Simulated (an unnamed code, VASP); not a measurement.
# Cross-check of SnGe between VASP and the unnamed code, part 2 of 2

Aim: how closely do two programs agree when they are given the same cell, functional and k mesh? The cell is generated by rule, not measured, and may not be a known phase. The cell is taken from a series of runs on this material, whose earlier steps may have relaxed or scaled it; both programs get it as it stands.

VASP 6.6.1 and the unnamed code.

So far: Starting point; VASP: zone-centre phonons, PBEsol.

## Step 2: VASP: zone-centre phonons, PBEsol (continued)

Level of this step: PBEsol; plane waves and PAW (Sn_d, Ge_d); invented cell (VASP).

Numbers of over 12 decimals in the logs are rounded to 6 here.

Parts of OUTCAR (step 2):

```text
ion  position               nearest neighbor table
   1  0.500  0.500  0.157-   3 2.86   3 2.86   4 2.89   4 2.89   4 2.89   4 2.89   2 3.65   2 3.65
                             2 3.65   2 3.65
   2  0.000  0.000  0.843-   4 2.86   4 2.86   3 2.89   3 2.89   3 2.89   3 2.89   1 3.65   1 3.65
                             1 3.65   1 3.65
   3  0.500  0.000  0.344-   1 2.86   1 2.86   2 2.89   2 2.89   2 2.89   2 2.89
   4  0.000  0.500  0.656-   2 2.86   2 2.86   1 2.89   1 2.89   1 2.89   1 2.89

  LATTYP: Found a simple orthorhombic cell.
 ALAT       =     4.0423997896
 B/A-ratio  =     1.0207999438
 C/A-ratio  =     1.3630070691

 Subroutine GETGRP returns: Found  8 space group operations
 (whereof  4 operations were pure point group operations)

The static configuration has the point symmetry C_2v.
 The point group associated with its full space group is D_2h.

 Found    180 irreducible k-points:

   k-points           NKPTS =    180   k-points in BZ     NKDIM =    180   number of bands    NBANDS=     34

   dimension x,y,z NGX =    30 NGY =   40 NGZ =   30
   dimension x,y,z NGXF=    60 NGYF=   80 NGZF=   60

   ENCUT  =  500.0 eV  36.75 Ry    6.06 a.u.   7.37 10.05  7.52*2*pi/ulx,y,z

   NELECT =      56.0000    total number of electrons

 k-points in reciprocal lattice and weights: Automatic mesh
   0.00000000  0.00000000  0.00000000       0.001
   0.10000000  0.00000000  0.00000000       0.003
   0.20000000  0.00000000  0.00000000       0.003
   0.30000000  0.00000000  0.00000000       0.003
   0.40000000  0.00000000  0.00000000       0.003
   0.50000000  0.00000000  0.00000000       0.001
   0.00000000  0.12500000  0.00000000       0.003
   0.10000000  0.12500000  0.00000000       0.005
   0.20000000  0.12500000  0.00000000       0.005
[...]
0.40000000  0.50000000  0.50000000       0.003
   0.50000000  0.50000000  0.50000000       0.001

 average (electrostatic) potential at core
       1 -99.4843       2 -99.4843       3 -71.6307       4 -71.6307

  Total       -0.0281770     -0.0223618     -0.0300353      0.0000000      0.0000000      0.0000000
  in kB       -0.4911896     -0.3898173     -0.5235834      0.0000000      0.0000000      0.0000000
  external PRESSURE =      -0.4681968 kB  Pullay stress =       0.0000000 kB

  energy-cutoff  :      500.00
  volume of cell :       91.91
      direct lattice vectors                 reciprocal lattice vectors
     4.042399790  0.000000000  0.000000000     0.247377808  0.000000000  0.000000000
     0.000000000  5.509819489  0.000000000     0.000000000  0.181494149  0.000000000
     0.000000000  0.000000000  4.126481478     0.000000000  0.000000000  0.242337208

 POSITION                                       TOTAL-FORCE (eV/Angst)
 -----------------------------------------------------------------------------------
      2.02120      2.75491      0.64697         0.000000      0.000000      0.001191
      0.00000      0.00000      3.47951         0.000000      0.000000     -0.001191
      2.02120      0.00000      1.41902         0.000000      0.000000      0.001145
      0.00000      2.75491      2.70747         0.000000      0.000000     -0.001145
 -----------------------------------------------------------------------------------
    total drift:                                0.000000     -0.000000      0.000000

 Eigenvectors and eigenvalues of the dynamical matrix
 ----------------------------------------------------

   1 f  =    4.691543 THz    29.477832 2PiTHz  156.493021 cm-1    19.402653 meV
             X         Y         Z           dx          dy          dz
      2.021200  2.754910  0.646967     0.000000    0.449072    0.000000
      0.000000  0.000000  3.479515    -0.000000   -0.449072   -0.000000
      2.021200  0.000000  1.419015    -0.000000   -0.546200    0.000000
      0.000000  2.754910  2.707466     0.000000    0.546200   -0.000000

   2 f  =    4.429644 THz    27.832274 2PiTHz  147.757021 cm-1    18.319527 meV
             X         Y         Z           dx          dy          dz
      2.021200  2.754910  0.646967    -0.000000    0.000000   -0.409670
      0.000000  0.000000  3.479515     0.000000    0.000000    0.409670
      2.021200  0.000000  1.419015    -0.000000   -0.000000   -0.576343
      0.000000  2.754910  2.707466     0.000000   -0.000000    0.576343

   3 f  =    4.311107 THz    27.087484 2PiTHz  143.803048 cm-1    17.829298 meV
             X         Y         Z           dx          dy          dz
      2.021200  2.754910  0.646967    -0.000000   -0.433661   -0.000000
      0.000000  0.000000  3.479515     0.000000   -0.433661    0.000000
      2.021200  0.000000  1.419015    -0.000000    0.558514   -0.000000
      0.000000  2.754910  2.707466     0.000000    0.558514    0.000000

   4 f  =    4.088147 THz    25.686586 2PiTHz  136.365911 cm-1    16.907211 meV
             X         Y         Z           dx          dy          dz
      2.021200  2.754910  0.646967    -0.000000    0.000000    0.439901
      0.000000  0.000000  3.479515     0.000000    0.000000    0.439901
      2.021200  0.000000  1.419015    -0.000000   -0.000000   -0.553613
      0.000000  2.754910  2.707466     0.000000   -0.000000   -0.553613

   5 f  =    4.019656 THz    25.256241 2PiTHz  134.081277 cm-1    16.623952 meV
             X         Y         Z           dx          dy          dz
      2.021200  2.754910  0.646967     0.467216   -0.000000    0.000000
      0.000000  0.000000  3.479515    -0.467216   -0.000000    0.000000
      2.021200  0.000000  1.419015     0.530763    0.000000   -0.000000
      0.000000  2.754910  2.707466    -0.530763    0.000000   -0.000000

   6 f  =    3.420759 THz    21.493264 2PiTHz  114.104244 cm-1    14.147117 meV
             X         Y         Z           dx          dy          dz
      2.021200  2.754910  0.646967     0.439770   -0.000000    0.000000
      0.000000  0.000000  3.479515     0.439770    0.000000    0.000000
      2.021200  0.000000  1.419015    -0.553716   -0.000000   -0.000000
      0.000000  2.754910  2.707466    -0.553716   -0.000000   -0.000000

   7 f  =    1.506455 THz     9.465333 2PiTHz   50.249916 cm-1     6.230193 meV
             X         Y         Z           dx          dy          dz
      2.021200  2.754910  0.646967    -0.000000    0.546200   -0.000000
      0.000000  0.000000  3.479515    -0.000000   -0.546200    0.000000
      2.021200  0.000000  1.419015    -0.000000    0.449072    0.000000
      0.000000  2.754910  2.707466    -0.000000   -0.449072   -0.000000

   8 f  =    1.224380 THz     7.693005 2PiTHz   40.840914 cm-1     5.063626 meV
             X         Y         Z           dx          dy          dz
      2.021200  2.754910  0.646967    -0.000000    0.000000    0.576343
      0.000000  0.000000  3.479515    -0.000000   -0.000000   -0.576343
      2.021200  0.000000  1.419015    -0.000000    0.000000   -0.409670
      0.000000  2.754910  2.707466    -0.000000   -0.000000    0.409670

   9 f/i=    0.015105 THz     0.094911 2PiTHz    0.503865 cm-1     0.062471 meV
             X         Y         Z           dx          dy          dz
      2.021200  2.754910  0.646967     0.000000   -0.558514   -0.000000
      0.000000  0.000000  3.479515     0.000000   -0.558514   -0.000000
      2.021200  0.000000  1.419015     0.000000   -0.433661   -0.000000
      0.000000  2.754910  2.707466     0.000000   -0.433661   -0.000000

  10 f/i=    0.025595 THz     0.160819 2PiTHz    0.853764 cm-1     0.105853 meV
             X         Y         Z           dx          dy          dz
      2.021200  2.754910  0.646967    -0.553716   -0.000000   -0.000000
      0.000000  0.000000  3.479515    -0.553716   -0.000000   -0.000000
      2.021200  0.000000  1.419015    -0.439770   -0.000000   -0.000000
      0.000000  2.754910  2.707466    -0.439770   -0.000000   -0.000000

  11 f/i=    0.031552 THz     0.198247 2PiTHz    1.052463 cm-1     0.130489 meV
             X         Y         Z           dx          dy          dz
      2.021200  2.754910  0.646967    -0.000000   -0.000000    0.553613
      0.000000  0.000000  3.479515    -0.000000   -0.000000    0.553613
      2.021200  0.000000  1.419015    -0.000000   -0.000000    0.439901
      0.000000  2.754910  2.707466    -0.000000   -0.000000    0.439901

  12 f/i=    0.687875 THz     4.322043 2PiTHz   22.945024 cm-1     2.844819 meV
             X         Y         Z           dx          dy          dz
      2.021200  2.754910  0.646967    -0.530763    0.000000    0.000000
      0.000000  0.000000  3.479515     0.530763    0.000000    0.000000
      2.021200  0.000000  1.419015     0.467216    0.000000    0.000000
      0.000000  2.754910  2.707466    -0.467216    0.000000    0.000000

 ELASTIC MODULI CONTR FROM IONIC RELAXATION (kBar)
 Direction    XX          YY          ZZ          XY          YZ          ZX
 --------------------------------------------------------------------------------
 XX        -138.6656    328.6613     -8.1287      0.0000     -0.0000      0.0000
 YY         328.6613   -778.9900     19.2974      0.0000      0.0000     -0.0000
 ZZ          -8.1287     19.2974     -0.6255      0.0000     -0.0000      0.0000
 XY           0.0000      0.0000      0.0000      0.0000      0.0000      0.0000
 YZ          -0.0000      0.0000     -0.0000      0.0000    -65.9864      0.0000
 ZX           0.0000     -0.0000      0.0000      0.0000      0.0000     -0.0131
 --------------------------------------------------------------------------------
```

Energies printed during the response cycles are not total energies of the cell. The PAW data sets were made with PBE, which is usual practice but a small mismatch for other functionals.

## Step 3: unnamed code: zone-centre phonons, PBEsol

The unnamed code runs on its default PAW (the set named soft_2) files.

The same cell, functional, mesh and smearing now go to the unnamed code, which takes its cutoff from its data sets.

Contents of input.yaml:

```yaml
crystal:
  lattice:
    - [4.0423997896, 0.0, 0.0]
    - [0.0, 5.5098194892, 0.0]
    - [0.0, 0.0, 4.1264814782]
  atoms:
    - { symbol: Sn, position: [0.5, 0.5, 0.1567840973] }
    - { symbol: Sn, position: [0.0, 0.0, 0.8432159027] }
    - { symbol: Ge, position: [0.5, 0.0, 0.3438802248] }
    - { symbol: Ge, position: [0.0, 0.5, 0.6561197752] }
kpoints:
  mp_grid: { grid: [10, 8, 10] }
hamiltonian:
  xc: pbesol
scf:
  occupations: { method: methfessel_paxton, width: 0.15 }
output:
  eigenvalues: true
phonons:
  method: dfpt
```

The run is started by

```
> dft run input.yaml --threads 4 --pin off --max-ram 7168MiB --backend cpu --events-out ev --progress --plain --runs-dir out
```

Log:

```text
zone centre: on kpoints.mp_grid the ground state, and the responses unless they are solved on pairs of k-points, stand on 180 of the mesh's 800 k-points, reduced under 4 symmetry operations, with k and −k counted as one. Each operation leaves every solved displacement unchanged or reverses it
Engine: dft, aarch64-unknown-linux-gnu
Pseudopotentials: kind: paw
Pseudopotential: Sn, paw, valence charge 14, recommended cutoff 420 eV (normal), Sn.paw
Pseudopotential: Ge, paw, valence charge 14, recommended cutoff 420 eV (normal), Ge.paw
Functional definition: PBEsol
  exchange = pbesol_x
  correlation = pbesol_c
Crystal: 4 atoms, lattice volume = 91.909 Å³
Basis set: ecut = 420 eV, 1819 PW (Γ), exchange–correlation on 60×80×60 points (8 copies of the dense FFT grid, shifted against one another)
Bands: 34, of which v1, the nominal top of the filled ones, is band 28 counted from 1 (27 counted from 0)
Symmetry: 8 space group operations
k-points: 180 of 800 (irreducible under 4 space group operations, time reversal used)
Non-local potential: Sn, projectors of the file, l = 0: 2, l = 1: 2, l = 2: 2, l = 3: 2
Non-local potential: Ge, projectors of the file, l = 0: 2, l = 1: 2, l = 2: 3, l = 3: 1
PAW form: soft (Blöchl's): semilocal exchange-correlation on the pseudo side does not see the compensation charge
PAW frozen core: Sn, regenerated for the run's functional, and the local potential with it (the file was generated under x = pbe(κ = 0.804, μ = 0.219515), c = pbe(β = 0.066725))
PAW frozen core: Ge, regenerated for the run's functional, and the local potential with it (the file was generated under x = pbe(κ = 0.804, μ = 0.219515), c = pbe(β = 0.066725))
PAW one-centre angular grid: Sn, 590 points (default); XC on 64 Gauss nodes
PAW one-centre angular grid: Ge, 590 points (default); XC on 64 Gauss nodes
Initial density: superposition of atomic densities (neutral atoms: chi_scale 0, normalization atom), corrected by the library's trained network
Initial wavefunctions: pseudopotential atomic-orbital guess
Functional: x = pbesol(κ = 0.804, μ = 0.123457), c = pbesol(β = 0.046)
SCF iter   1: F=—  HF=-20406.066185 eV  |F-HF|=—  |Δ(HF+E_count)|=         —  Δρ=2.50e-3  dr2=4.13e-3  ethr=1.77e-3  ⟨swp⟩=6.2  Hψ=24582  notcnv=0
preconditioner: auto → Kerker (q_TF=auto, 2.512 Å⁻¹)  [metal: Δε(μ)=0.012 eV  Ē_g=20.894 eV  σ=0.150 eV  W_gap=0.07  n_scr=28 (ndim 8)  ℏωp=29.0 eV  f_vac=0.000  D(μ)=2.17/eV (n_scr^D=14)]
SCF iter   2: F=—  HF=-20406.062015 eV  |F-HF|=—  |Δ(HF+E_count)|=   4.17e-3  S|Δr|=    0.00e0  Δρ=1.65e-3  dr2=1.93e-3  ethr=7.38e-6  ⟨swp⟩=2.9  Hψ=12797  notcnv=0
SCF iter   3: F=—  HF=-20406.061663 eV  |F-HF|=—  |Δ(HF+E_count)|=   3.52e-4  S|Δr|=    0.00e0  Δρ=5.79e-4  dr2=2.50e-4  ethr=3.45e-6  ⟨swp⟩=2.0  Hψ=9155  notcnv=0
SCF iter   4: F=—  HF=-20406.061525 eV  |F-HF|=—  |Δ(HF+E_count)|=   1.38e-4  S|Δr|=    0.00e0  Δρ=2.41e-4  dr2=6.89e-5  ethr=4.46e-7  ⟨swp⟩=2.0  Hψ=9066  notcnv=0
SCF iter   5: F=—  HF=-20406.061521 eV  |F-HF|=—  |Δ(HF+E_count)|=   3.35e-6  S|Δr|=    0.00e0  Δρ=9.97e-5  dr2=8.83e-6  ethr=1.23e-7  ⟨swp⟩=2.0  Hψ=10939  notcnv=0
SCF iter   6: F=—  HF=-20406.061518 eV  |F-HF|=—  |Δ(HF+E_count)|=   3.66e-6  S|Δr|=    0.00e0  Δρ=7.15e-5  dr2=2.29e-6  ethr=1.58e-8  ⟨swp⟩=2.0  Hψ=10974  notcnv=0
SCF iter   7: F=—  HF=-20406.061515 eV  |F-HF|=—  |Δ(HF+E_count)|=   2.89e-6  S|Δr|=    0.00e0  Δρ=1.06e-5  dr2=7.00e-8  ethr=4.10e-9  ⟨swp⟩=2.0  Hψ=10457  notcnv=0
SCF iter   8: F=—  HF=-20406.061515 eV  |F-HF|=—  |Δ(HF+E_count)|=   1.40e-8  S|Δr|=    0.00e0  Δρ=5.08e-6  dr2=2.01e-8  ethr=1.25e-10  ⟨swp⟩=2.0  Hψ=10959  notcnv=0
SCF iter   9: F=—  HF=-20406.061515 eV  |F-HF|=—  |Δ(HF+E_count)|=   5.32e-9  S|Δr|=    0.00e0  Δρ=3.13e-6  dr2=6.56e-9  ethr=3.59e-11  ⟨swp⟩=2.0  Hψ=9154  notcnv=0
SCF iter  10: F=—  HF=-20406.061515 eV  |F-HF|=—  |Δ(HF+E_count)|=   3.92e-9  S|Δr|=    0.00e0  Δρ=4.09e-7  dr2=1.20e-10  ethr=1.17e-11  ⟨swp⟩=2.9  Hψ=11045  notcnv=0
SCF iter  11: F=-20406.061515 eV  HF=-20406.061515 eV  |F-HF|=1.46e-11  |Δ(HF+E_count)|=  6.55e-11  S|Δr|=    0.00e0  Δρ=2.64e-8  dr2=7.89e-13  ethr=1.00e-12  ⟨swp⟩=8.0  Hψ=34310  notcnv=0
SCF 1 converged in 11 iterations: F = -20406.061515 eV  dr2 = 7.89e-13
  greatest PAW one-centre occupation: 0.998 electrons in one spin orbital (limit 2), on the Ge atom at site 3 (counted from 0), in its partial waves of l = 2
DFPT response loops at Γ: preconditioner auto → Kerker (q_TF=auto, 2.512 Å⁻¹) (partly filled bands, converged f_vac=0.000); β = 1.00, the filter's whole step (`scf.mixing.beta` (0.50) is not read by the response loops under this deck's `scf.mixing.preconditioner`; to damp them name `kerker` or `kerker_dos`, under which they read `scf.mixing.beta`, and type it under 1.00, their step now; both keys bind the ground state too); Broyden in place of MSR1
SCF converged after 11 iterations
Stability not checked: this state was not tested for a lower state beside it, because cold or Methfessel-Paxton smearing, or corrected tetrahedra, fill the levels in a way that the test cannot read (fill_not_monotonic; see scf.lower_state_search)
Free energy (F): -20406.061515 eV
Harris-Foulkes:  -20406.061515 eV  (|F-HF|=1.46e-11)
Internal energy: -20406.059782 eV  (E = F + TS)
E sigma→0 (E₀):  -20406.061082 eV
Entropy (-TS):   -0.001732 eV (-0.433 meV/atom)
Fermi energy:    10.646011 eV
--- Per-component energies (eV) ---
  E_band       = -400.042746
  E_kinetic    = 596.437399
  E_local      = -6141.965929  (includes V_loc(G=0)·N_el)
  E_nonlocal   = 774.277312
  E_hartree    = 3010.919924
  E_xc         = -909.126517
  E_vxc        = -324.053755  (∫ρ·V_xc dr)
  E_paw        = -12083.374305  (= ΣΔE_a)
  E_vpaw       = -1326.578294  (= ΣTr[D̂ρ^β])
  E_aug_tail   = 0.000612  (compensation charges beyond the density's cutoff)
  E_ewald      = -5655.633830
  E_core_change = 2.405552  (= ΣΔE_core)
  E_smearing   = -0.001732  (= −TS)
  E_closure    = 0.000000  (closes the sum)
  Σ components = -20406.061515   (vs F -20406.061515, Δ=0.00e0)
--- Band table (eV; the first three rows and the last of 180) ---
  k-point 0: bands = [... 24 lower, 7.6194, 8.0863, 10.0895, 10.3730, 11.1347, 11.1457, 14.0681, 15.4268, ... 2 higher]
  k-point 1: bands = [... 24 lower, 7.9258, 8.1916, 9.3935, 10.8724, 11.1962, 11.2501, 14.4522, 15.3275, ... 2 higher]
  k-point 2: bands = [... 24 lower, 7.5202, 8.5053, 9.4283, 10.1882, 11.5542, 12.2419, 14.3690, 14.7406, ... 2 higher]
  k-point 179: bands = [... 24 lower, 6.2289, 6.2289, 6.2991, 6.2991, 13.4019, 13.4019, 13.9893, 13.9893, ... 2 higher]
--- Phonons (Γ-DFPT): 6 representative perturbations + reference, on 180 of 800 k-points (Σ response iterations 18) ---
  k mesh reduced under 4 symmetry operations, with k and −k counted as one. Each operation leaves every solved displacement unchanged or reverses it
  ASR residual: 2.724e-5 → 0.000e0 eV/Å²; symmetrization residual: 2.296e-5 eV/Å²
  ASR residual per site (eV/Å²): 2.72e-5 2.72e-5 2.24e-5 2.24e-5
  Γ frequencies (cm⁻¹): -21.32 0.00 0.00 0.00 41.74 50.47 114.45 133.16 136.56 143.85 148.41 153.82
  non-analytic LO–TO correction: not included (Born effective charges unavailable; polar crystals: no LO–TO splitting at Γ)
```

Wall time 3.2 min (4 threads of Arm Neoverse N1, shared host); peak memory 2.1 GiB.

## Step 4: Differences

Known differences besides the PAW data sets themselves: the cutoff is 420 eV in the unnamed code and 500 eV in VASP; the unnamed code makes its cores anew for this functional, VASP keeps those of its PBE data sets. Total energies have different zeros and are not compared.

Compared:

```csv
quantity,unnamed code,VASP,difference
mode 1 (cm⁻¹),-21.3,-22.9,+1.6
mode 5 (cm⁻¹),41.7,40.8,+0.9
mode 6 (cm⁻¹),50.5,50.2,+0.44 %
mode 7 (cm⁻¹),114.5,114.1,+0.30 %
mode 8 (cm⁻¹),133.2,134.1,-0.69 %
mode 9 (cm⁻¹),136.6,136.4,+0.14 %
mode 10 (cm⁻¹),143.8,143.8,+0.03 %
mode 11 (cm⁻¹),148.4,147.8,+0.44 %
mode 12 (cm⁻¹),153.8,156.5,-1.71 %
```

## Step 5: What came out

```json
{"difference in mode 1 (zone-centre phonons, PBEsol)": "1.6 cm⁻¹", "difference in mode 12 (zone-centre phonons, PBEsol)": "-1.7 %"}
```

**Reading.** The difference in mode 1 is 1.6 cm⁻¹ (zone-centre phonons, PBEsol). Among the rows given in per cent, the largest difference of the zone-centre phonons, PBEsol pair is in mode 12, -1.7 %. How closely two codes agree says nothing of how well the functional describes the real material.

[Lines on the potential files, build, host, timing and source positions are cut from VASP's logs without a mark.]

[Logs are printed without paths, hosts, clocks, repeated set-up lines and the standing remarks that a program may print on its own settings, such as how far it seeks lower states.]

[Hosts, paths, dates, database ids (printed as entryN), source tags and the programs' standing remarks are cut or masked in the printed files.]
